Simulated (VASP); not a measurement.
An input for the unnamed code (written as the equivalent of a VASP run, and not itself run):

Unnamed-code input:
```yaml
crystal:
  lattice:
    - [2.7802880, 0.0000000, 0.0000000]
    - [0.0000000, 2.7802880, 0.0000000]
    - [0.0000000, 0.0000000, 3.4931440]
  atoms:
    - { symbol: Cu, position: [0.5000000, 0.5000000, 0.5000000] }
    - { symbol: Au, position: [0.0000000, 0.0000000, 0.0000000] }
kpoints:
  mp_grid: { grid: [16, 16, 12] }
hamiltonian:
  xc: pbe
  pseudopotentials: { kind: paw }
magnetization: { noncollinear: true, spin_orbit: true }
scf:
  occupations: { method: gaussian, width: 0.136 }
  max_iter: 100
output: { forces: true, stress: true, eigenvalues: true }
```

Task: Write the VASP files for the same calculation (PBE+SOC).

Result: One answer among several that fit: 
**INCAR**
```
LSORBIT = .True.
LORBIT = 11
LMAXMIX = 6   # l cut-off of mixed one-centre charges
EDIFF = 1E-6   # SCF stop (eV)
MAGMOM = 6*0.0
GGA_COMPAT = .False.
PREC = Accurate
SYSTEM = CuAu
SIGMA = 0.136
LCHARG = .False.
LREAL = .False.
ISMEAR = 0   # Gaussian
NELM = 100
LNONCOLLINEAR = .True.
ISIF = 2   # forces and stress, cell fixed
GGA = PE
ENCUT = 300   # plane-wave cut-off (eV)
LASPH = .True.   # aspherical one-centre terms
LWAVE = .False.
ALGO = Normal
```

**POSCAR**
```
CuAu
1
    2.7802880000     0.0000000000     0.0000000000
    0.0000000000     2.7802880000     0.0000000000
    0.0000000000     0.0000000000     3.4931440000
Cu Au
1 1
Direct
  0.5000000000   0.5000000000   0.5000000000
  0.0000000000   0.0000000000   0.0000000000
```

File KPOINTS:
```
Automatic
0
Gamma
 16 16 12
```

POTCAR, in this order: Cu Au (PBE.64 set). Program: vasp_ncl.

What does not carry over: each code has its own PAW files, so the cut-off isn't converted (ENCUT is set for VASP's; basis.ecutwfc is left out, and the unnamed code then takes the one that its files recommend); the unnamed code stops its SCF on the density residual and VASP on the energy change (EDIFF).

The structure comes from a computed database's CuAu entry; how it stands against other phases isn't given here. The cell was not relaxed at this level. The run is one of a series of settings (GGA_COMPAT = .FALSE., LNONCOLLINEAR = .TRUE., LSORBIT = .TRUE., MAGMOM = 0.0 0.0 0.0 0.0 0.0 0.0, program vasp_ncl against the base run), some of them coarse on purpose.
